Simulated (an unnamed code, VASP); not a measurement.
**MoS2 (armchair MoS2 ribbon N=9 bare edges) in two plane-wave programs**

Aim: how closely do two programs agree when they are given the same cell, functional and k mesh? Of the first pair: The structure shown is the start of the unnamed-code relaxation below; VASP solves that cell, so the two are compared at the walk's first step.

Main program and level: unnamed code; plane waves, with VASP 6.6.1 beside it; PBE.

## Step 1: The structure

The cell holds 27 atoms: 9 Mo and 18 S. Cell: a = 19.720 Å, b = 10.120 Å, c = 5.258 Å, α = 90.0°, β = 90.0°, γ = 90.0°. Vacuum lies along a and b. The structure's axis is c.

## Step 2: unnamed code: relaxation, PBE

The unnamed code runs on its default PAW (the set named soft_2) files.

The two programs are compared at the cell with which this relaxation starts, whose forces are those of its first step.

Contents of input.yaml:

```yaml
crystal:
  lattice:
    - [19.72, 0.0, 0.0]
    - [0.0, 10.12, 0.0]
    - [0.0, 0.0, 5.2577765786]
  atoms:
    - { symbol: Mo, position: [0.185967825, 0.5, 0.021887142], spin: 0.3 }
    - { symbol: Mo, position: [0.338209799, 0.5, 0.994335355] }
    - { symbol: Mo, position: [0.5, 0.5, 0.001139288] }
    - { symbol: Mo, position: [0.661790201, 0.5, 0.994335355] }
    - { symbol: Mo, position: [0.814032175, 0.5, 0.021887142], spin: 0.3 }
    - { symbol: S, position: [0.172892734, 0.653656591, 0.324247873] }
    - { symbol: S, position: [0.172892734, 0.346343409, 0.324247873] }
    - { symbol: S, position: [0.336626966, 0.651564004, 0.334375284] }
    - { symbol: S, position: [0.336626966, 0.348435996, 0.334375284] }
    - { symbol: S, position: [0.5, 0.655307627, 0.333937074] }
    - { symbol: S, position: [0.5, 0.344692373, 0.333937074] }
    - { symbol: S, position: [0.663373034, 0.651564004, 0.334375284] }
    - { symbol: S, position: [0.663373034, 0.348435996, 0.334375284] }
    - { symbol: S, position: [0.827107266, 0.653656591, 0.324247873] }
    - { symbol: S, position: [0.827107266, 0.346343409, 0.324247873] }
    - { symbol: Mo, position: [0.253439167, 0.5, 0.50839003] }
    - { symbol: Mo, position: [0.419407324, 0.5, 0.499564737] }
    - { symbol: Mo, position: [0.580592676, 0.5, 0.499564737] }
    - { symbol: Mo, position: [0.746560833, 0.5, 0.50839003] }
    - { symbol: S, position: [0.258342149, 0.657922582, 0.828684636] }
    - { symbol: S, position: [0.258342149, 0.342077418, 0.828684636] }
    - { symbol: S, position: [0.419459022, 0.65466453, 0.833350214] }
    - { symbol: S, position: [0.419459022, 0.34533547, 0.833350214] }
    - { symbol: S, position: [0.580540978, 0.65466453, 0.833350214] }
    - { symbol: S, position: [0.580540978, 0.34533547, 0.833350214] }
    - { symbol: S, position: [0.741657851, 0.657922582, 0.828684636] }
    - { symbol: S, position: [0.741657851, 0.342077418, 0.828684636] }
magnetization:
  spin_polarized: true
kpoints:
  mp_grid: { grid: [1, 1, 12] }
  band_path: { path: ["Γ", Z], npoints: 90 }
scf:
  occupations: { method: fermi_dirac, width: 0.05 }
hamiltonian:
  xc: pbe
relax:
  max_steps: 40
  f_tol: 0.02
output:
  stress: true
```

Launch:

```
$ dft run input.yaml --threads 4 --pin off --max-ram 16384MiB --backend cpu --events-out ev --progress --plain --runs-dir out
```

Numbers of over 12 decimals in the logs are rounded to 6 here.

Log:

```text
Warning: output.stress: scf.convergence.dr2_threshold = 1e-7 eV (the SCF's general default) is looser than the 2.7e-9 eV advised for a printed stress (1e-10 eV for each atom of the cell: 27). What an SCF threshold leaves in a stress goes as its square root, and in the free energy as the threshold itself, and one threshold admits the most on a small cell: [figures from the program's tests cut] Every solve of this run  [...]
Engine: dft, x86_64-unknown-linux-gnu
Pseudopotentials: kind: paw
Pseudopotential: Mo, paw, valence charge 14, recommended cutoff 420 eV (normal), Mo.paw
Pseudopotential: S, paw, valence charge 6, recommended cutoff 420 eV (normal), S.paw
Functional definition: PBE
  parameter kappa = 0.804
  parameter beta = 0.066725
  exchange = pbe_x(kappa = kappa, mu = beta*pi^2/3)
  correlation = pbe_c(beta = beta)
Crystal: 27 atoms, lattice volume = 1049.276 Å³
Basis set: ecut = 420 eV, 20445 PW (Γ), exchange–correlation on 270×144×72 points (8 copies of the dense FFT grid, shifted against one another)
Bands: 145, of which v1, the nominal top of the filled ones, is band 117 counted from 1 (116 counted from 0)
Symmetry: 4 space group operations
Space group: Pmm2 (ITA 25), of the structure as read, at distance tolerance 1.0e-4 Å
Magnetic group: BNS 25.57 (UNI 155), of the structure as read, at distance tolerance 1.0e-4 Å
k-points: 7 of 12 (time reversal used)
Non-local potential: Mo, projectors of the file, l = 0: 3, l = 1: 2, l = 2: 2, l = 3: 1
Non-local potential: S, projectors of the file, l = 0: 2, l = 1: 2, l = 2: 2
PAW form: soft (Blöchl's): semilocal exchange-correlation on the pseudo side does not see the compensation charge
PAW one-centre angular grid: Mo, 590 points (default); XC on 64 Gauss nodes
PAW one-centre angular grid: S, 110 points (default); XC on 64 Gauss nodes
Initial density: superposition of atomic densities (neutral atoms: chi_scale 0, normalization atom)
Starting moments: Σ|m| = 0.6 μB on 2 of 27 sites
Initial wavefunctions: pseudopotential atomic-orbital guess
Functional: x = pbe(κ = 0.804, μ = 0.219515), c = pbe(β = 0.066725)
SCF iter   1: F=—  HF=-60870.630012 eV  |F-HF|=—  |Δ(HF+E_count)|=         —  Δρ=3.03e-2 (↑3.03e-2 ↓2.95e-2)  dr2=5.76e1  dr2_m=1.37e-2  M=0.026 μB ∫|m|=0.476 μB  β_m=0.30  ethr=3.10e-3  ⟨swp⟩=7.1  Hψ=9133  notcnv=0
Mixer restart at iter 1: flushing history
preconditioner: auto → Resta (q_TF=auto, 2.125 Å⁻¹)  ε∞=4.1  [insulator: Δε(μ)=0.266 eV  Ē_g=8.323 eV  σ=0.050 eV  W_gap=0.87  n_scr=168 (ndim 8)  ℏωp=14.6 eV  f_vac=0.475  D(μ)=0.56/eV (n_scr^D=0)  ε∞_Penn≈4.1  vacuum switching on, ρ_ref=5.0e-3 e/Å³]
spin=Collinear: Resta preconditioning applied to the charge; magnetization (m = ρ↑ − ρ↓) channel mixes plain (no charge-response kernel on spin).
SCF iter   2: F=—  HF=-60859.704162 eV  |F-HF|=—  |Δ(HF+E_count)|=    1.09e1  Δρ=1.32e-2 (↑1.32e-2 ↓1.27e-2)  dr2=1.07e1  dr2_m=7.42e-3  M=0.002 μB ∫|m|=0.453 μB  β_m=0.36  ethr=3.10e-3  ⟨swp⟩=3.0  Hψ=4164  notcnv=0  defer=220
SCF iter   3: F=—  HF=-60857.296025 eV  |F-HF|=—  |Δ(HF+E_count)|=    2.41e0  Δρ=7.43e-3 (↑7.35e-3 ↓7.43e-3)  dr2=2.67e0  dr2_m=3.05e-3  M=0.011 μB ∫|m|=0.405 μB  β_m=0.48  ethr=3.10e-3  ⟨swp⟩=3.0  Hψ=3370  notcnv=0  defer=207
SCF iter   4: F=—  HF=-60856.884390 eV  |F-HF|=—  |Δ(HF+E_count)|=   4.12e-1  Δρ=3.21e-3 (↑3.21e-3 ↓3.10e-3)  dr2=8.39e-1  dr2_m=1.33e-3  M=0.004 μB ∫|m|=0.320 μB  β_m=0.50  ethr=1.14e-3  ⟨swp⟩=2.5  Hψ=3158  notcnv=0  defer=207
SCF iter   5: F=—  HF=-60856.807837 eV  |F-HF|=—  |Δ(HF+E_count)|=   7.66e-2  Δρ=1.29e-3 (↑1.22e-3 ↓1.29e-3)  dr2=1.27e-1  dr2_m=6.45e-4  M=0.006 μB ∫|m|=0.248 μB  β_m=0.54  ethr=3.58e-4  ⟨swp⟩=3.3  Hψ=3092  notcnv=0  defer=204
SCF iter   6: F=—  HF=-60856.810821 eV  |F-HF|=—  |Δ(HF+E_count)|=         —  Δρ=8.06e-4 (↑7.06e-4 ↓8.06e-4)  dr2=4.37e-2  dr2_m=1.25e-3  M=0.001 μB ∫|m|=0.127 μB  β_m=0.54  ethr=5.43e-5  ⟨swp⟩=2.1  Hψ=2908  notcnv=0  defer=204
[...]
atom  20  S      0.00139384    -0.00339034     0.00004637
  atom  21  S      0.00139384     0.00339034     0.00004637
  atom  22  S     -0.00367378     0.00071990     0.00164825
  atom  23  S     -0.00367378    -0.00071990     0.00164825
  atom  24  S      0.00367378     0.00071990     0.00164825
  atom  25  S      0.00367378    -0.00071990     0.00164825
  atom  26  S     -0.00139384    -0.00339034     0.00004637
  atom  27  S     -0.00139384     0.00339034     0.00004637
  max |Σ_I F_I| component: 5.09e-5 eV/Å
--- Stress (GPa, compression-positive) ---
        0.006840       0.000000       0.000000
        0.000000       0.038487       0.000000
        0.000000       0.000000       3.023845
  P = ⅓ Tr σ = 1.0231 GPa (10.231 kbar)
--- Band table (eV; the first three rows and the last of 14) ---
  k-point 0 ↑: bands = [... 113 lower, 1.6773, 1.6804, 1.8609, 1.9452, 2.3662, 2.4222, 2.5167, 2.5226, ... 24 higher]
  k-point 1 ↑: bands = [... 113 lower, 1.6760, 1.6864, 1.8324, 1.9034, 2.4116, 2.4660, 2.5060, 2.5153, ... 24 higher]
  k-point 2 ↑: bands = [... 113 lower, 1.6757, 1.6981, 1.7575, 1.7971, 2.4871, 2.5002, 2.5343, 2.5849, ... 24 higher]
  k-point 6 ↓: bands = [... 113 lower, 1.5405, 1.5521, 1.6235, 1.6615, 2.5148, 2.5633, 2.9268, 2.9633, ... 24 higher]
--- Relaxed structure (7 steps of the walk, 7 accepted, 0 SCFs on fresh bases) ---
  F+E_penalty+E_count = -60857.05646972 eV   max|allowed force component| = 5.070e-3 eV/Å
  atoms:
    - { symbol: Mo, position: [0.180916, 0.500000, 0.00936516] }
    - { symbol: Mo, position: [0.336479, 0.500000, 0.993357] }
    - { symbol: Mo, position: [0.5, 0.500000, -0.00133028] }
    - { symbol: Mo, position: [0.663521, 0.500000, 0.993357] }
    - { symbol: Mo, position: [0.819084, 0.500000, 0.00936516] }
    - { symbol: S, position: [0.167167, 0.653046, 0.327974] }
    - { symbol: S, position: [0.167167, 0.346954, 0.327974] }
    - { symbol: S, position: [0.334850, 0.653488, 0.336171] }
    - { symbol: S, position: [0.334850, 0.346512, 0.336171] }
    - { symbol: S, position: [0.5, 0.656635, 0.335285] }
    - { symbol: S, position: [0.5, 0.343365, 0.335285] }
    - { symbol: S, position: [0.665150, 0.653488, 0.336171] }
    - { symbol: S, position: [0.665150, 0.346512, 0.336171] }
    - { symbol: S, position: [0.832833, 0.653046, 0.327974] }
    - { symbol: S, position: [0.832833, 0.346954, 0.327974] }
    - { symbol: Mo, position: [0.250782, 0.500000, 0.504685] }
    - { symbol: Mo, position: [0.418343, 0.500000, 0.497443] }
    - { symbol: Mo, position: [0.581657, 0.500000, 0.497443] }
    - { symbol: Mo, position: [0.749218, 0.500000, 0.504685] }
    - { symbol: S, position: [0.255649, 0.659071, 0.831217] }
    - { symbol: S, position: [0.255649, 0.340929, 0.831217] }
    - { symbol: S, position: [0.418386, 0.656095, 0.834903] }
    - { symbol: S, position: [0.418386, 0.343905, 0.834903] }
    - { symbol: S, position: [0.581614, 0.656095, 0.834903] }
    - { symbol: S, position: [0.581614, 0.343905, 0.834903] }
    - { symbol: S, position: [0.744351, 0.659071, 0.831217] }
    - { symbol: S, position: [0.744351, 0.340929, 0.831217] }
```

The job ended after 13 min (4 threads of Intel Xeon Platinum 8259CL at 2.50GHz (Skylake/Cascade Lake), shared host; peak memory 12 GiB).

(Part 1 of 3 ends here.)

[Lines on the potential files, build, host, timing and source positions are cut from VASP's logs without a mark.]

[Logs are printed without paths, hosts, clocks, repeated set-up lines and the standing remarks that a program may print on its own settings, such as how far it seeks lower states.]

[Hosts, paths, dates, database ids (printed as entryN), source tags and the programs' standing remarks are cut or masked in the printed files.]

[VASP runs that did not converge can be left out without a line of their own.]
